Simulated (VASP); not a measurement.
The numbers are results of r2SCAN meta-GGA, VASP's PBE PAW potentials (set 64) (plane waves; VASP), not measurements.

The input files of a VASP run:

INCAR:
```
SYSTEM  =  Mg2Ge
PREC  =  Accurate; ENCUT  =  520; LREAL  =  F
LASPH  =  T
EDIFF  =  1E-7; NELM  =  100; ALGO  =  Normal
LMAXMIX  =  4; LMIXTAU  =  T
ISMEAR  =  0; SIGMA  =  0.05
METAGGA  =  R2SCAN
ISIF  =  2
LWAVE  =  F; LCHARG  =  F
```

### POSCAR
```
Mg2Ge
1
    0.0000000000     3.2422130846     3.2422130846
    3.2422130846     0.0000000000     3.2422130846
    3.2422130846     3.2422130846     0.0000000000
Mg Ge
2 1
Direct
  0.2500000000   0.2500000000   0.2500000000
  0.7500000000   0.7500000000   0.7500000000
  0.0000000000   0.0000000000   0.0000000000
```

**KPOINTS**
```
Automatic mesh
0
Gamma
6 6 6
0 0 0
```

POTCAR, in this order: Mg Ge_d (PBE.64 set). Program: vasp_std.

**Question.** What does the run give for the energy per atom (σ→0), pressure, band gap (on the k-mesh)?

**Answer.** 
| Item | Value |
|---|---|
| energy per atom (σ→0) | -7.724 eV/atom |
| band gap (on the k-mesh) | 0.47 eV |
| pressure | -3.04 GPa |

**OSZICAR**
```
...
DAV:  20    -0.231720794994E+02    0.95446E-05   -0.25236E-06   421   0.163E-02    0.349E-03
DAV:  21    -0.231720800919E+02   -0.59242E-06   -0.24583E-08   313   0.182E-03    0.356E-03
DAV:  22    -0.231720794487E+02    0.64314E-06   -0.39152E-08   263   0.210E-03    0.247E-03
DAV:  23    -0.231720805346E+02   -0.10859E-05   -0.15903E-07   384   0.391E-03    0.124E-03
DAV:  24    -0.231720795295E+02    0.10051E-05   -0.69900E-08   223   0.284E-03    0.294E-04
DAV:  25    -0.231720799459E+02   -0.41637E-06   -0.20328E-08   208   0.135E-03    0.140E-04
DAV:  26    -0.231720798558E+02    0.90106E-07   -0.22754E-09   208   0.549E-04
   1 F= -.23172080E+02 E0= -.23172080E+02  d E =-.169051E-11
```

The compound is Mg2Ge in the antifluorite structure. This cell is one point of a volume scan, at 1.06 of the reference volume.
